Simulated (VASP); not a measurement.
Data:

```
CdTe
1.0
    4.67156     0.00000     0.00000
   -2.33578     4.04569     0.00000
    0.00000     0.00000     7.64051
Cd Te
2 2
Direct
  0.33333   0.66667   0.00001
  0.66667   0.33333   0.50001
  0.33333   0.66667   0.37499
  0.66667   0.33333   0.87499
```

The numbers are results of PBE GGA, VASP's PBE PAW potentials (set 64) (plane waves; VASP), not measurements. Numerical set-up: 400 eV cut-off, Gaussian smearing of 0.050 eV, potentials Cd Te.

Unless said otherwise, spin-orbit coupling is left out, though it shifts the bands of the heavy elements here.

Problem. Estimate the band gap (along the path) with the smallest direct gap where there is one.

Solution. 
```yaml
band gap (along the path): 0.63 eV
smallest direct gap (along the path): 0.63 eV
```

Only differences to runs with the same potentials and settings are physical.

The structure was generated: CdTe was put into the wurtzite type (P6_3mc), which need not be its known phase. It was relaxed first.
